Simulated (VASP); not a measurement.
# TaN: Cu into a neighbouring Ta vacancy, part 3 of 5

Aim: the barrier for one hop in TaN: Cu into a neighbouring Ta vacancy. The start is a cell from a database of measured crystal structures.

VASP 6.6.1, plane waves and PAW; the level of theory is named at each step.

So far. Step 2 (Relax the host): The run ended after 3 ionic steps, 0.005 eV below its first step, once forces and stress met EDIFFG = -0.02. Step 4 (Going on with the relaxation): The run ended after 7 ionic steps, 0.032 eV below its first step, once the forces on the free atoms met EDIFFG = -0.05.

## Step 6: Going on with the relaxation

Level of this step: PBEsol, no spin polarisation; plane waves and PAW (Cu, Ta, N) (VASP).

The relaxation goes on from its last finished geometry.

Contents of INCAR:

```
SYSTEM = Ta25CuN27
PREC = Normal
ENCUT = 400
EDIFF = 1E-05
NELM = 120
ISMEAR = 1
SIGMA = 0.15
LREAL = Auto
ALGO = Fast
GGA = PS
NBANDS = 174
LASPH = .TRUE.
LORBIT = 11
LWAVE = .FALSE.
LCHARG = .FALSE.
KPAR = 6
IBRION = 2
NSW = 60
ISIF = 2
EDIFFG = -0.05
POTIM = 0.25
MAXMIX = 40
ISYM = 0
```

Contents of POSCAR:

```
Ta25CuN27
1.0
    8.7748913130      0.0000000000      0.0000000000
   -4.3874456565      7.5992787924      0.0000000000
    0.0000000000      0.0000000000      8.6056588401
Cu Ta N
1 25 27
Direct
    0.9997821546      0.9981760604      0.2520952559
    0.9996564946      0.9992357994      0.8334948114
    0.9967628612      0.3285053649      0.1626829899
    0.9965428568      0.3275076410      0.4974336932
    0.9967294328      0.3329312008      0.8295423377
    0.9977720792      0.6672869477      0.1637124907
    0.9981181711      0.6673771684      0.4984912215
    0.9975021677      0.6639891277      0.8297364613
    0.3320024421      0.0026409626      0.1635110509
    0.3324572225      0.0033046535      0.4989387584
    0.3352425740      0.0025790429      0.8303962787
    0.3325079556      0.3302415951      0.1631871085
    0.3317118410      0.3282930061      0.4981335961
    0.3365945595      0.3339893937      0.8300713537
    0.3324019619      0.6666709112      0.1648116994
    0.3336422404      0.6659776692      0.4986432975
    0.3332501096      0.6659593856      0.8315671311
    0.6701545080      0.0032092010      0.1641832364
    0.6711731819      0.0010674238      0.4998442330
    0.6662674780      0.0029448805      0.8308384881
    0.6675698891      0.3345699243      0.1653605073
    0.6669850899      0.3327743788      0.4979862231
    0.6665723876      0.3332948979      0.8314836177
    0.6707215734      0.6681551541      0.1636928211
    0.6715267086      0.6675451373      0.4990782073
    0.6671504514      0.6637920768      0.8303109878
    0.2354498586      0.1189098748      0.9914166839
    0.2455195978      0.1224953981      0.3283044657
    0.2359046806      0.1168127624      0.6693095087
    0.2206532815      0.4455785934      0.9981887356
    0.2211318784      0.4412224378      0.3308658139
    0.2220350721      0.4434030218      0.6628249100
    0.2215763540      0.7782328297      0.0003461366
    0.2206606243      0.7788072592      0.3309817647
    0.2240142662      0.7773114497      0.6636839449
    0.5548747877      0.1124138513      0.0011155965
    0.5539234750      0.1083106151      0.3309283769
    0.5572122439      0.1118118399      0.6648502267
    0.5562651974      0.4452871616      0.9991794019
    0.5550607763      0.4463467782      0.3313315014
    0.5555494617      0.4436779323      0.6634386969
    0.5549149960      0.7785656239      0.0006509941
    0.5598136164      0.7792862890      0.3323573569
    0.5547316730      0.7760909568      0.6644109683
    0.8811822083      0.1172216268      0.9913094150
    0.8763941388      0.1207509483      0.3280878871
    0.8837748066      0.1176390100      0.6693128953
    0.8878214591      0.4433378473      0.9981524448
    0.8913144574      0.4442343735      0.3296640987
    0.8894839094      0.4436126522      0.6640616196
    0.8818781812      0.7624795811      0.9915546865
    0.8792145462      0.7549585534      0.3278725285
    0.8823392327      0.7647245986      0.6698344982
```

Contents of KPOINTS:

```
Automatic mesh
0
Gamma
3 3 2
0 0 0
```

The projector-augmented-wave data sets are Cu, Ta and N (PBE family, release 64).

Command:

```console
mpirun -np 6 vasp_std
```

Log:

```text
[... set-up lines as in an earlier step ...]
 entering main loop
       N       E                     dE             d eps       ncg     rms          rms(c)
DAV:   1     0.137921712584E+04    0.13792E+04   -0.10695E+05  3480   0.120E+03
DAV:   2    -0.461805116414E+03   -0.18410E+04   -0.17211E+04  4084   0.300E+02
DAV:   3    -0.675654634092E+03   -0.21385E+03   -0.20547E+03  4606   0.105E+02
DAV:   4    -0.688410541365E+03   -0.12756E+02   -0.12495E+02  5528   0.298E+01
DAV:   5    -0.688770194214E+03   -0.35965E+00   -0.35560E+00  4576   0.330E+00    0.130E+02
RMM:   6    -0.655238463640E+03    0.33532E+02   -0.65391E+02  4752   0.638E+01    0.677E+01
RMM:   7    -0.605785795229E+03    0.49453E+02   -0.16902E+02  4512   0.336E+01    0.502E+01
RMM:   8    -0.635159043278E+03   -0.29373E+02   -0.48904E+01  4771   0.146E+01    0.236E+01
RMM:   9    -0.620033160317E+03    0.15126E+02   -0.26941E+01  3811   0.165E+01    0.113E+01
RMM:  10    -0.617673210814E+03    0.23599E+01   -0.94545E+00  4439   0.778E+00    0.739E+00
RMM:  11    -0.616844541600E+03    0.82867E+00   -0.34564E+00  4432   0.332E+00    0.466E+00
RMM:  12    -0.616452232143E+03    0.39231E+00   -0.12790E+00  4734   0.229E+00    0.202E+00
RMM:  13    -0.616425077418E+03    0.27155E-01   -0.89874E-01  4614   0.156E+00    0.230E+00
RMM:  14    -0.616385045466E+03    0.40032E-01   -0.35040E-01  4023   0.203E+00    0.144E+00
RMM:  15    -0.616381076025E+03    0.39694E-02   -0.73686E-02  4652   0.590E-01    0.109E+00
RMM:  16    -0.616374373923E+03    0.67021E-02   -0.15633E-02  4529   0.219E-01    0.844E-01
RMM:  17    -0.616364069367E+03    0.10305E-01   -0.31526E-02  4243   0.500E-01    0.106E-01
RMM:  18    -0.616364590871E+03   -0.52150E-03   -0.67882E-03  4374   0.119E-01    0.155E-01
RMM:  19    -0.616364299935E+03    0.29094E-03   -0.11604E-03  4117   0.101E-01    0.337E-02
RMM:  20    -0.616364372488E+03   -0.72553E-04   -0.65527E-04  4201   0.391E-02    0.505E-02
RMM:  21    -0.616364335604E+03    0.36884E-04   -0.10837E-04  2948   0.364E-02    0.416E-03
RMM:  22    -0.616364340437E+03   -0.48334E-05   -0.47662E-05  2578   0.134E-02
   1 F= -.61636434E+03 E0= -.61634930E+03  d E =-.616364E+03
 curvature:   0.00 expect dE= 0.000E+00 dE for cont linesearch  0.000E+00
 trial: gam= 0.00000 g(F)=  0.110E+00 g(S)=  0.000E+00 ort = 0.000E+00 (trialstep = 0.100E+01)
 search vector abs. value=  0.110E+00
 bond charge predicted
       N       E                     dE             d eps       ncg     rms          rms(c)
DAV:   1    -0.616431499969E+03   -0.67164E-01   -0.85181E+00  4224   0.727E+00    0.102E+00
RMM:   2    -0.616442629372E+03   -0.11129E-01   -0.15596E-01  4308   0.126E+00    0.585E-01
RMM:   3    -0.616443373938E+03   -0.74457E-03   -0.34041E-02  4711   0.432E-01    0.254E-01
RMM:   4    -0.616444408230E+03   -0.10343E-02   -0.10199E-02  4500   0.223E-01    0.272E-01
RMM:   5    -0.616443970846E+03    0.43738E-03   -0.88822E-03  4304   0.242E-01    0.192E-01
RMM:   6    -0.616443381709E+03    0.58914E-03   -0.14209E-03  4161   0.117E-01    0.274E-02
RMM:   7    -0.616443443276E+03   -0.61567E-04   -0.86471E-04  4232   0.433E-02    0.199E-02
RMM:   8    -0.616443447550E+03   -0.42743E-05   -0.14379E-04  3159   0.272E-02    0.120E-02
RMM:   9    -0.616443448487E+03   -0.93683E-06   -0.39856E-05  2476   0.165E-02
   2 F= -.61644345E+03 E0= -.61642808E+03  d E =-.791081E-01
[... from here on, the cycles between the ionic steps are left out ...]
   3 F= -.61646187E+03 E0= -.61644651E+03  d E =-.975256E-01
   4 F= -.61649356E+03 E0= -.61647811E+03  d E =-.316899E-01
   5 F= -.61649906E+03 E0= -.61648367E+03  d E =-.371959E-01
   6 F= -.61651431E+03 E0= -.61649923E+03  d E =-.152509E-01
   7 F= -.61652180E+03 E0= -.61650728E+03  d E =-.227352E-01
   8 F= -.61653608E+03 E0= -.61652219E+03  d E =-.142815E-01
   9 F= -.61654713E+03 E0= -.61653438E+03  d E =-.253324E-01
  10 F= -.61656091E+03 E0= -.61654876E+03  d E =-.137839E-01
  11 F= -.61656487E+03 E0= -.61655333E+03  d E =-.177406E-01
  12 F= -.61657558E+03 E0= -.61656489E+03  d E =-.107060E-01
  13 F= -.61657789E+03 E0= -.61656773E+03  d E =-.130187E-01
  14 F= -.61657801E+03 E0= -.61656799E+03  d E =-.131357E-01
  15 F= -.61658201E+03 E0= -.61657234E+03  d E =-.400307E-02
  16 F= -.61658226E+03 E0= -.61657271E+03  d E =-.425304E-02
 curvature:  -3.69 expect dE=-0.747E-02 dE for cont linesearch -0.565E-06
 trial: gam= 0.64251 g(F)=  0.202E-02 g(S)=  0.000E+00 ort = 0.389E-04 (trialstep = 0.206E+01)
 search vector abs. value=  0.616E-02
 bond charge predicted
       N       E                     dE             d eps       ncg     rms          rms(c)
DAV:   1    -0.616581659832E+03    0.59712E-03   -0.30563E+00  3882   0.349E+00    0.285E-01
RMM:   2    -0.616583610329E+03   -0.19505E-02   -0.29091E-02  4301   0.529E-01    0.103E-01
RMM:   3    -0.616584377180E+03   -0.76685E-03   -0.88793E-03  4705   0.189E-01    0.103E-01
RMM:   4    -0.616584359418E+03    0.17763E-04   -0.10686E-03  4339   0.592E-02    0.718E-02
RMM:   5    -0.616584339168E+03    0.20249E-04   -0.28468E-04  3868   0.480E-02    0.379E-02
RMM:   6    -0.616584343271E+03   -0.41030E-05   -0.97626E-05  3147   0.211E-02
  17 F= -.61658434E+03 E0= -.61657503E+03  d E =-.208435E-02
 trial-energy change:   -0.002084  1 .order   -0.002006   -0.004213    0.000200
 step:   1.9727(harm=  1.9641)  dis= 0.01977  next Energy=  -616.584347 (dE=-0.209E-02)
 reached required accuracy - stopping structural energy minimisation
```

It took 49 min on 6 MPI ranks of AMD EPYC 7R43, shared host; peak memory 4 GiB.

Parts of OUTCAR (step 6):

```text
 Found     10 irreducible k-points:

   NELECT =     271.0000    total number of electrons

 E-fermi :   7.8653

 k-point     1 :       0.0000    0.0000    0.0000
  band No.  band energies     occupation
    ...
    128       7.0153      2.00000
    129       7.0976      2.00000
    130       7.0979      2.00000
    131       7.2328      2.00000
    132       7.8785      0.85099
    133       7.9728      0.06867
    134       7.9730      0.06783
    135       7.9967     -0.01409
    136       7.9969     -0.01466
    137       8.6528     -0.00000
    ...

 k-point     2 :       0.3333   -0.0000    0.0000
  band No.  band energies     occupation
    ...
    132       7.3843      2.00006
    133       7.3993      2.00010
    134       7.7154      2.05009
    135       7.7542      1.94647
    136       7.8976      0.64465
    137       8.1346     -0.02920
    138       8.1761     -0.01259
    139       8.5821     -0.00000
    140       8.8076     -0.00000
    141       9.0207     -0.00000
    ...

  Total      -16.5958220    -16.5799809    -24.0078765     -0.0202364      0.0570014     -0.0674224
  in kB      -46.3352064    -46.2909785    -67.0295159     -0.0564996      0.1591467     -0.1882420
  external PRESSURE =     -53.2185669 kB  Pullay stress =       0.0000000 kB

 POSITION                                       TOTAL-FORCE (eV/Angst)
 -----------------------------------------------------------------------------------
     -4.38696      7.59864      2.54512         0.000871     -0.002863      0.032955
     -4.38603      7.59684      7.13560         0.015014      0.004017     -0.000034
      7.30089      2.49724      1.39754        -0.019565     -0.006673     -0.014375
      7.29964      2.49910      4.28613         0.006845      0.012942      0.040680
      7.29313      2.52375      7.14177        -0.005921     -0.000654      0.027576
      5.81439      5.07011      1.39837         0.013678     -0.013944     -0.032784
      5.81669      5.06908      4.28764         0.011354     -0.009550     -0.010650
      5.83590      5.04865      7.14201        -0.027910      0.011669      0.025482
      2.90376      0.02778      1.39809         0.005942     -0.020953     -0.021404
      2.90680      0.02621      4.28716         0.002018     -0.011658      0.009730
      2.93251      0.01922      7.14266        -0.025445      0.020617      0.012803
      1.47747      2.49639      1.39857         0.009031      0.011288     -0.032918
      1.47736      2.49736      4.28765         0.014772      0.017772     -0.003950
      1.48525      2.52390      7.14270         0.009162     -0.010546      0.004993
      0.00175      5.06461      1.40657        -0.003843     -0.005408     -0.020510
      0.00227      5.06365      4.27826        -0.008357      0.005315      0.018251
      0.00211      5.06343      7.14635        -0.007223      0.012267      0.020800
      5.87463      0.02742      1.39972        -0.003139     -0.000843     -0.038843
      5.87392      0.02557      4.28874        -0.021827      0.006379     -0.009057
      5.84699      0.01897      7.14361         0.018543      0.021276      0.006812
      4.38908      2.53105      1.40838         0.001678      0.006433     -0.022308
      4.38924      2.53095      4.27417        -0.004166      0.005116      0.022197
      4.38909      2.53117      7.14377         0.007525     -0.003690      0.018530
      2.96306      5.06955      1.39839        -0.000213     -0.000154     -0.019533
      2.96216      5.06767      4.28698        -0.021604     -0.002346      0.023203
      2.94274      5.04906      7.14217         0.019383     -0.006006      0.031201
      1.53007      0.88111      8.50928        -0.004118     -0.024776      0.017562
      1.64369      0.94533      2.84177         0.002225      0.003285      0.015732
      1.53300      0.88029      5.76648        -0.019367      0.004963     -0.013665
      0.00189      3.36299      8.59533        -0.004555      0.004119     -0.001756
      0.00116      3.34456      2.84197         0.005589      0.001878      0.011247
      0.00168      3.36342      5.69602        -0.000714      0.023670      0.005538
     -1.47189      5.91513      8.59558         0.010432     -0.007338     -0.002934
     -1.48656      5.92359      2.84302        -0.012393      0.008938     -0.002137
     -1.47010      5.91466      5.69675         0.021534     -0.020480     -0.001811
      4.38961      0.83556      8.59137        -0.002578      0.003614      0.002034
      4.38927      0.82351      2.84249         0.003601     -0.002891     -0.017778
      4.39068      0.83513      5.69754        -0.015254      0.009656     -0.012201
[...]
-----------------------------------------------------------------------------------
    total drift:                                0.019545      0.001571      0.066430

  FREE ENERGIE OF THE ION-ELECTRON SYSTEM (eV)
  ---------------------------------------------------
  free  energy   TOTEN  =      -616.5843432713 eV

  energy  without entropy=     -616.5564163839  energy(sigma->0) =     -616.57503431

 total charge
# of ion       s       p       d       tot
------------------------------------------
    1        0.421   0.504   9.140  10.066
    2        0.552   0.878   3.457   4.886
    3        0.581   0.990   3.644   5.215
    4        0.583   0.988   3.647   5.218
    5        0.593   1.029   3.749   5.371
    6        0.581   0.989   3.643   5.214
    7        0.583   0.987   3.646   5.215
    8        0.593   1.029   3.749   5.371
    9        0.582   0.990   3.644   5.215
   10        0.583   0.987   3.646   5.217
   11        0.593   1.029   3.749   5.372
   12        0.582   0.990   3.645   5.217
   13        0.583   0.987   3.645   5.214
   14        0.593   1.030   3.750   5.373
   15        0.569   0.962   3.638   5.170
   16        0.570   0.964   3.637   5.172
   17        0.576   0.956   3.645   5.176
   18        0.581   0.989   3.644   5.214
   19        0.583   0.987   3.647   5.217
   20        0.593   1.029   3.749   5.372
   21        0.584   0.991   3.691   5.267
   22        0.584   0.993   3.687   5.264
   23        0.580   0.977   3.712   5.269
   24        0.581   0.990   3.644   5.215
   25        0.583   0.987   3.646   5.216
   26        0.593   1.030   3.749   5.372
   27        1.245   2.435   0.000   3.680
   28        1.245   2.469   0.000   3.714
   29        1.245   2.436   0.000   3.681
   30        1.236   2.444   0.000   3.680
   31        1.235   2.436   0.000   3.672
   32        1.237   2.444   0.000   3.681
   33        1.236   2.443   0.000   3.680
   34        1.235   2.436   0.000   3.671
   35        1.237   2.444   0.000   3.681
   36        1.239   2.448   0.000   3.687
   37        1.238   2.440   0.000   3.677
[...]
--------------------------------------------------
tot         48.462  91.261 100.843 240.566

[... 6 parts as in an earlier step ...]

[... 6 further parts left out ...]
```

Step by step:

```tsv
step	energy less that of the first step (eV)	largest force (eV/Å)
1	0.0000	0.5052
2	-0.0791	0.4975
3	-0.0975	0.4943
4	-0.1292	0.4794
5	-0.1347	0.4662
6	-0.1500	0.4305
7	-0.1575	0.3797
8	-0.1717	0.3273
9	-0.1828	0.2605
10	-0.1966	0.1932
11	-0.2005	0.1644
12	-0.2112	0.1174
13	-0.2135	0.0977
14	-0.2137	0.0934
15	-0.2177	0.0683
16	-0.2179	0.0818
17	-0.2200	0.0432
```

The atoms that moved most (Å):

```tsv
atom	dx	dy	dz	length
Cu1	-0.006	0.013	0.376	0.376
N46	-0.027	0.029	0.021	0.045
N51	-0.004	0.037	-0.024	0.044
N52	-0.014	-0.035	0.021	0.043
N45	0.031	-0.011	-0.021	0.039
Ta2	0.001	0.003	-0.037	0.037
N27	-0.014	-0.023	-0.023	0.035
N28	0.027	0.014	0.016	0.035
```

This step gave:

- electronic cycles: 132
- free energy (TOTEN): -616.5843 eV
- energy at zero smearing: -616.5750 eV
- Fermi energy: 7.865 eV

The run ended after 17 ionic steps, 0.220 eV below its first step, once the forces on the free atoms met EDIFFG = -0.05.

(Continued in part 4 of 5.)

[Lines on the potential files, build, host, timing and source positions are cut from VASP's logs without a mark.]

[Logs are printed without paths, hosts, clocks, repeated set-up lines and the standing remarks that a program may print on its own settings, such as how far it seeks lower states.]

[Hosts, paths, dates, database ids (printed as entryN), source tags and the programs' standing remarks are cut or masked in the printed files.]

[Runs that stopped without an error message from VASP are left out.]
